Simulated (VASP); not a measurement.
Write the native input for VASP 6.6.1 that does the following.

| Item | Value |
| --- | --- |
| Task | single point |
| Functional | PBE |
| Potentials or basis | VASP PAW PBE potentials, release 64 (Al, Cu) |
| Cutoff | 520 eV |
| k mesh | 2 × 2 × 1 |
| Occupations | fermi-dirac, width 0.1 eV |
| Spin | no spin polarisation |
| Dipole correction | no |
| Further INCAR settings | LREAL = Auto; ALGO = Normal; EDIFF = 1e-07; NBANDS = 60 |

The structure of Al24Cu lies in POSCAR:

```
Al24Cu
1.0
    5.7275650000      0.0000000000      0.0000000000
    4.2956740000      7.4403250000      0.0000000000
    0.0000000000      0.0000000000     20.0148060000
Al Cu
24 1
Direct
    0.0000000000      0.0000000000      0.0499630124
    0.5000030554      0.0000000000      0.0499630124
    0.0000023532      0.3333322133      0.0499630124
    0.5000054086      0.3333322133      0.0499630124
    0.0000047063      0.6666644266      0.0499630124
    0.5000077617      0.6666644266      0.0499630124
    0.2842217381      0.0742843895      0.1754201365
    0.7492717784      0.0959097889      0.1812508200
    0.2222294756      0.4249545551      0.1770889011
    0.7817243515      0.3980336880      0.1939164437
    0.2413567547      0.7894950825      0.1751903066
    0.7078586950      0.7553164680      0.1777334239
   -0.1880825081      0.2035663765      0.3378798675
    0.3385399241      0.1797367723      0.3338278672
   -0.1091692473      0.5399092110      0.2945719284
    0.4137100183      0.5163215317      0.2984940249
   -0.1513250752      0.8678787553      0.2850739597
    0.3970201997      0.8150853625      0.3350819388
    0.0439959246     -0.0668787990      0.4476136316
    0.5813184404     -0.0945926421      0.4516256615
    0.0097026805      0.2590343836      0.4607738891
    0.4668845838      0.2685232164      0.4596497213
    0.0563830301      0.6161693206      0.4190847516
    0.5881161314      0.5673676889      0.4324048907
    0.8597370366      0.5421268560      0.5237922366
```

One way to write it, as run:

INCAR

```
SYSTEM = Al24Cu
PREC = Accurate ; ENCUT = 520
EDIFF = 1E-7 ; ISMEAR = -1
SIGMA = 0.1 ; LREAL = Auto
LASPH = .True. ; NELM = 80
ALGO = Normal ; ISIF = 2
LWAVE = .False. ; LCHARG = .False.
GGA = PE ; NBANDS = 60
```

KPOINTS

```
regular mesh
0
Gamma
  2 2 1
  0 0 0
```

Potentials or basis: VASP PAW PBE potentials, release 64 (Al, Cu).

Launch:

```sh
$ cat potpaw_PBE.64/Al/POTCAR potpaw_PBE.64/Cu/POTCAR > POTCAR
$ mpirun -np 1 vasp_std > vasp.out
```

It gave:

* Largest force: 1.505 eV/Å
* Band gap on the k mesh: zero (an odd number of electrons rules out a gap without spin polarisation)

Caveat: the k points lie up to 0.56 Å⁻¹ apart, too coarse for converged energies and pressures of a metal; the atoms stand as in a frame of molecular dynamics.

Wall time 4.8 min on 1 thread of Intel(R) Xeon(R) 6975P-C (Granite Rapids) (shared host), peak memory 0.89 GiB.
